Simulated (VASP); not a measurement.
# Ni5C2 in VASP: settings compared

One slab, Ni5C2, is run at these levels: r2SCAN+rVV10, SCAN+rVV10; tasks: single point.

Everything below comes from runs of VASP 6.6.1. Logs are shortened: lines on timing, memory, paths and dates and some standing lists are left out, and cuts for length are marked.

### 1 The structure

The cell holds a slab with vacuum, 7 atoms: a = 2.492 Å, b = 2.492 Å, c = 23.186 Å, α = 90.00°, β = 90.00°, γ = 120.00°.

The cell was built by a generator and needn't be a form met in nature.

### 2 Single point, r2SCAN+rVV10, collinear spin, ferromagnetic start

INCAR

```
ALGO = Normal
BPARAM = 11.95
CPARAM = 0.0093
EDIFF = 1E-6
ENCUT = 520
ISIF = 2
ISMEAR = -1
ISPIN = 2
IVDW_NL = 2
LASPH = T
LCHARG = F
LMAXMIX = 4
LMIXTAU = T
LORBIT = 11
LREAL = F
LUSE_VDW = T
LWAVE = F
MAGMOM = 1 1 1 1 1 0 0
METAGGA = R2SCAN
NBANDS = 42
NELM = 100
PREC = Accurate
SIGMA = 0.05
```

KPOINTS

```
k-points
0
Gamma
  12 12 1
```

POSCAR

```
Ni5C2
1.0
    2.4920000000      0.0000000000      0.0000000000
   -1.2460000000      2.1581353062      0.0000000000
    0.0000000000      0.0000000000     23.1860000000
Ni C
5 2
Direct
    0.0000000000      0.0000000000      0.2803415854
    0.3333333333      0.6666666667      0.3680669369
    0.6666666667      0.3333333333      0.4557922884
    0.0000000000      0.0000000000      0.5435176400
    0.3333333333      0.6666666667      0.6312429915
    0.3333333333      0.6666666667      0.7196584146
    0.6666666667      0.3333333333      0.7196584146
```

Potentials or basis: VASP PAW PBE potentials, release 64 (Ni, C).

On the command line:

```bash
> cat potpaw_PBE.64/Ni/POTCAR potpaw_PBE.64/C/POTCAR > POTCAR
> mpirun -np 1 vasp_std > vasp.out
```

OUTCAR:

```text
BPARAM = 11.95
   EDIFF = 1E-6
   ENCUT = 520
   ISIF = 2
   ISMEAR = -1
   ISPIN = 2
   IVDW_NL = 2
   LASPH = T
   LORBIT = 11
   LREAL = F
   METAGGA = R2SCAN
   NELM = 100
   PREC = Accurate

 ion  position               nearest neighbor table
   1  0.000  0.000  0.280-   2 2.49   2 2.49   2 2.49
   2  0.333  0.667  0.368-   3 2.49   1 2.49   3 2.49   1 2.49   1 2.49   3 2.49
   3  0.667  0.333  0.456-   2 2.49   2 2.49   2 2.49   4 2.49   4 2.49   4 2.49
   4  0.000  0.000  0.544-   5 2.49   5 2.49   5 2.49   3 2.49   3 2.49   3 2.49
   5  0.333  0.667  0.631-   6 2.05   4 2.49   4 2.49   4 2.49   7 2.50   7 2.50   7 2.50
   6  0.333  0.667  0.720-   7 1.44   7 1.44   7 1.44   5 2.05
   7  0.667  0.333  0.720-   6 1.44   6 1.44   6 1.44   5 2.50   5 2.50   5 2.50

  LATTYP: Found a hexagonal cell.
 ALAT       =     2.4920000000
 C/A-ratio  =     9.3041733547

  Lattice vectors:

 A1 = (   2.4920000000,   0.0000000000,   0.0000000000)
 A2 = (  -1.2460000000,   2.1581353062,   0.0000000000)
 A3 = (   0.0000000000,   0.0000000000,  23.1860000000)

Analysis of symmetry for initial positions (statically):
=====================================================================
 Subroutine PRICEL returns:
 Original cell was already a primitive cell.

 Routine SETGRP: Setting up the symmetry group for a
 hexagonal supercell.

 Subroutine GETGRP returns: Found  6 space group operations
 (whereof  6 operations were pure point group operations)
 out of a pool of 24 trial point group operations.

The static configuration has the point symmetry C_3v.

Analysis of symmetry for dynamics (positions and initial velocities):
=====================================================================
 Subroutine PRICEL returns:
 Original cell was already a primitive cell.

 Routine SETGRP: Setting up the symmetry group for a
 hexagonal supercell.

 Subroutine GETGRP returns: Found  6 space group operations
 (whereof  6 operations were pure point group operations)
 out of a pool of 24 trial point group operations.

The dynamic configuration has the point symmetry C_3v.

Analysis of structural, dynamic, and magnetic symmetry:
=====================================================================
 Subroutine PRICEL returns:
 Original cell was already a primitive cell.

 Routine SETGRP: Setting up the symmetry group for a
 hexagonal supercell.

 Subroutine GETGRP returns: Found  6 space group operations
 (whereof  6 operations were pure point group operations)
 out of a pool of 24 trial point group operations.

The overall configuration has the point symmetry C_3v.

 Subroutine INISYM returns: Found  6 space group operations
 (whereof  6 operations are pure point group operations),
 and found     1 'primitive' translations

----------------------------------------------------------------------------------------

                                     Primitive cell

  volume of cell :     124.6960

  direct lattice vectors                    reciprocal lattice vectors
     2.492000000  0.000000000  0.000000000     0.401284109  0.231681488  0.000000000
    -1.246000000  2.158135306  0.000000000     0.000000000  0.463362977  0.000000000
     0.000000000  0.000000000 23.186000000     0.000000000  0.000000000  0.043129475

  length of vectors
     2.492000000  2.492000000 23.186000000     0.463362977  0.463362977  0.043129475

  position of ions in fractional coordinates (direct lattice)
     0.000000000  0.000000000  0.280341585
     0.333333333  0.666666667  0.368066937
     0.666666667  0.333333333  0.455792288
     0.000000000  0.000000000  0.543517640
     0.333333333  0.666666667  0.631242992
     0.333333333  0.666666667  0.719658415
     0.666666667  0.333333333  0.719658415

  ion indices of the primitive-cell ions
   primitive index   ion index
                 1           1
                 2           2
                 3           3
                 4           4
                 5           5
                 6           6
                 7           7
[... 46 lines left out ...]
  0.333333  0.250000  0.000000     12.000000
  0.333333  0.333333  0.000000      2.000000
   k-points           NKPTS =     19   k-points in BZ     NKDIM =     19   number of bands    NBANDS=     42
   number of dos      NEDOS =    301   number of ions     NIONS =      7
   total plane-waves  NPLWV =  72000
   dimension x,y,z NGX =    20 NGY =   20 NGZ =  180
   dimension x,y,z NGXF=    40 NGYF=   40 NGZF=  360
   ions per type =               5   2
   NGX,Y,Z   is equivalent  to a cutoff of  13.34, 13.34, 12.91 a.u.
   NGXF,Y,Z  is equivalent  to a cutoff of  26.68, 26.68, 25.81 a.u.
 SYSTEM =  unknown system
   PREC   = accura    normal or accurate (medium, high low for compatibility)
   ISTART =      0    job   : 0-new  1-cont  2-samecut
   ICHARG =      2    charge: 1-file 2-atom 10-const
   ISPIN  =      2    spin polarized calculation?
   LNONCOLLINEAR =      F non collinear calculations
   LSORBIT =      F    spin-orbit coupling
   LASPH  =      T    aspherical Exc in radial PAW
   ENCUT  =  520.0 eV  38.22 Ry    6.18 a.u.   4.63  4.63 43.11*2*pi/ulx,y,z
   NELM   =    100;   NELMIN=  2; NELMDL= -5     # of ELM steps
   EDIFF  = 0.1E-05   stopping-criterion for ELM
   LREAL  =      F    real-space projection
   EDIFFG = 0.1E-04   stopping-criterion for IOM
   NSW    =      0    number of steps for IOM
   IBRION =     -1    ionic relax: 0-MD 1-quasi-New 2-CG
   NFREE  =      0    steps in history (QN), initial steepest desc. (CG)
   ISIF   =      2    stress and relaxation
   ISYM   =      2    0-nonsym 1-usesym 2-fastsym
   POTIM  = 0.5000    time-step for ionic-motion
   TEBEG  =    0.0;   TEEND  =   0.0 temperature during run
   PSTRESS=    0.0 pullay stress
   NELECT =      58.0000    total number of electrons
   NUPDOWN=      -1.0000    fix difference up-down
   EMIN   =  10.00;   EMAX   =-10.00  energy-range for DOS
   EFERMI =   0.00;   METHOD = LEGACY
   ISMEAR =    -1;   SIGMA  =   0.05  broadening in eV -4-tet -1-fermi 0-gaus
   EFERMI_NEDOS =   21; number of points for ismear=-14 and -15
   IALGO  =     38    algorithm
   IMIX   =      4    mixing-type and parameters
     AMIX     =   0.40;   BMIX     =  1.00
     AMIX_MAG =   1.60;   BMIX_MAG =  1.00
  volume/ion in A,a.u.               =      17.81       120.21
  Fermi-wavevector in a.u.,A,eV,Ry     =   1.268430  2.396986 21.890627  1.608916
  Thomas-Fermi vector in A             =   2.401526
   LORBIT       =     11    0 simple, 1 ext, 2 COOP (PROOUT), +10 PAW based schemes
   METAGGA = R2SCAN    functional components
   LHFCALC =     F    Hartree Fock is set to
   AEXX    =    0.0000 exact exchange contribution
   IVDW_NL    =     2    kernel type
   BPARAM     =11.9500
   IVDW    =     0    specifies the selected vdW correction
   LEPSILON=     F    determine dielectric tensor
   LRPA    =     F    only Hartree local field effects (RPA)
 spin polarized calculation
  energy-cutoff  :      520.00
  volume of cell :      124.70
 maximum number of plane-waves:      3399
 NGX is ok and might be reduce to    20
   NGX =  9   NGY =  9   NGZ = 87

 number of electron      58.0000003 magnetization       3.7273045

 Free energy of the ion-electron system (eV)
  ---------------------------------------------------
  ext. energy  EPLUGINS =         0.00000000
  ---------------------------------------------------
  free energy    TOTEN  =       -76.68702911 eV

  energy without entropy =      -76.65286450  energy(sigma->0) =      -76.66994680

 E-fermi :   3.1455     XC(G=0):  -8.2852

 val. band max:        3.1401819197   @ k =   0.3333   0.0000   0.0000
 cond. band min:       3.1459569301   @ k =   0.0833   0.0000   0.0000
 fundamental gap:      0.0057750104
 Fermi energy:         3.1455267176

 spin component 1

 k-point     1 :       0.0000    0.0000    0.0000
  band No.  band energies     occupation
      1     -18.8540      1.00000
      2      -7.2606      1.00000
      3      -5.8475      1.00000
      4      -4.8056      1.00000
      5      -3.3878      1.00000
      6      -2.3971      1.00000
[... 825 lines left out ...]
     40      11.5502      0.00000
     41      12.5846      0.00000
 Fermi energy:         3.1455267176

 spin component 2

 k-point     1 :       0.0000    0.0000    0.0000
  band No.  band energies     occupation
      1     -18.8399      1.00000
      2      -7.3065      1.00000
      3      -6.0945      1.00000
      4      -5.0237      1.00000
      5      -3.4868      1.00000
      6      -2.1828      1.00000
[... 825 lines left out ...]
     40      11.8239      0.00000
     41      13.0386      0.00000
 [bands above 41 left out]

------------------------ aborting loop because EDIFF is reached ----------------------------------------

  FORCE on cell =-STRESS in cart. coord.  units (eV):
  Direction    XX          YY          ZZ          XY          YZ          ZX
  --------------------------------------------------------------------------------------
  -------------------------------------------------------------------------------------
  Total       -3.0582428     -3.0582428     -1.7939182      0.0000000      0.0000000      0.0000000
  in kB      -39.2943402    -39.2943402    -23.0494560      0.0000000      0.0000000      0.0000000
  external PRESSURE =     -33.8793788 kB  Pullay stress =       0.0000000 kB

 VOLUME and BASIS-vectors are now :
 -----------------------------------------------------------------------------
  energy-cutoff  :      520.00
  volume of cell :      124.70
      direct lattice vectors                 reciprocal lattice vectors
     2.492000000  0.000000000  0.000000000     0.401284109  0.231681488  0.000000000
    -1.246000000  2.158135306  0.000000000     0.000000000  0.463362977  0.000000000
     0.000000000  0.000000000 23.186000000     0.000000000  0.000000000  0.043129475

 POSITION                                       TOTAL-FORCE (eV/Angst)
 -----------------------------------------------------------------------------------
      0.00000      0.00000      6.50000        -0.000000      0.000000      0.419547
     -0.00000      1.43876      8.53400        -0.000000      0.000000     -0.160450
      1.24600      0.71938     10.56800        -0.000000     -0.000000     -0.013417
      0.00000      0.00000     12.60200         0.000000      0.000000      0.075651
     -0.00000      1.43876     14.63600         0.000000     -0.000000     -0.620684
     -0.00000      1.43876     16.68600         0.000000     -0.000000      0.361020
      1.24600      0.71938     16.68600         0.000000     -0.000000     -0.061666
 -----------------------------------------------------------------------------------
    total drift:                               -0.000001     -0.000000      0.029244

  FREE ENERGIE OF THE ION-ELECTRON SYSTEM (eV)
  ---------------------------------------------------
  free  energy   TOTEN  =       -76.6870291063 eV

  energy  without entropy=      -76.6528644980  energy(sigma->0) =      -76.66994680

 total charge

# of ion       s       p       d       tot
------------------------------------------
    1        0.506   0.401   8.291   9.197
    2        0.510   0.518   8.285   9.313
    3        0.512   0.514   8.320   9.347
    4        0.511   0.529   8.275   9.315
    5        0.483   0.514   8.407   9.403
    6        0.864   1.791   0.000   2.654
    7        0.868   1.738   0.000   2.606
--------------------------------------------------
tot          4.253   6.004  41.578  51.836

 magnetization (x)

# of ion       s       p       d       tot
------------------------------------------
    1       -0.005  -0.036   0.871   0.830
    2       -0.006  -0.045   0.896   0.845
    3       -0.012  -0.046   0.759   0.701
    4       -0.006  -0.037   0.876   0.833
    5       -0.010  -0.038   0.664   0.615
    6       -0.004  -0.036   0.000  -0.040
    7        0.006   0.044   0.000   0.049
--------------------------------------------------
tot         -0.037  -0.195   4.066   3.835
```

Run time: 37 min. Hardware: 1 thread of Intel Xeon Platinum 8488C (Sapphire Rapids), shared host; peak memory 0.71 GiB.

Results:

```
Free energy                                           : -76.6870 eV
Largest force                                         : 0.621 eV/Å
Band gap on the k mesh                                : none (metal or under the smearing width)
Net moment                                            : 3.73 μB per cell
Site moments                                          : Ni +0.83, +0.84, +0.70, +0.61; C -0.04, +0.05 μB
Valence electrons inside the program's atomic spheres : Ni 9.20, 9.31, 9.35, 9.40; C 2.65, 2.61
```

Forces on the atoms (eV/Å):
```
Ni   0.000  0.000  0.420
Ni   0.000  0.000 -0.160
Ni   0.000  0.000 -0.013
Ni   0.000  0.000  0.076
Ni   0.000  0.000 -0.621
C    0.000  0.000  0.361
C    0.000  0.000 -0.062
```

Levels at points of the mesh, in eV from the Fermi level:
Spin up:
| k point | band 28 | band 29 | band 30 | band 31 | band 32 | band 33 | band 34 | band 35 |
| --- | --- | --- | --- | --- | --- | --- | --- | --- |
| (0.00, 0.00, 0.00) | -1.47 | -1.47 | -1.30 | -1.30 | -1.15 | -1.15 | -0.41 | 2.53 |
| (0.50, 0.00, 0.00) | -0.91 | -0.87 | -0.34 | 0.73 | 1.67 | 2.24 | 2.46 | 3.34 |
Spin down:
```tsv
k point	band 22	band 23	band 24	band 25	band 26	band 27	band 28	band 29	band 30	band 31
(0.00, 0.00, 0.00)	-1.28	-1.28	-0.97	-0.97	-0.82	-0.82	-0.66	-0.66	-0.25	-0.01
(0.50, 0.00, 0.00)	-0.56	-0.35	-0.16	0.18	0.30	0.37	0.51	0.61	0.64	1.15
```

Caveat: the PAW data sets were made with another functional, which shifts forces and pressure a little.

[end of part 1 of 2]
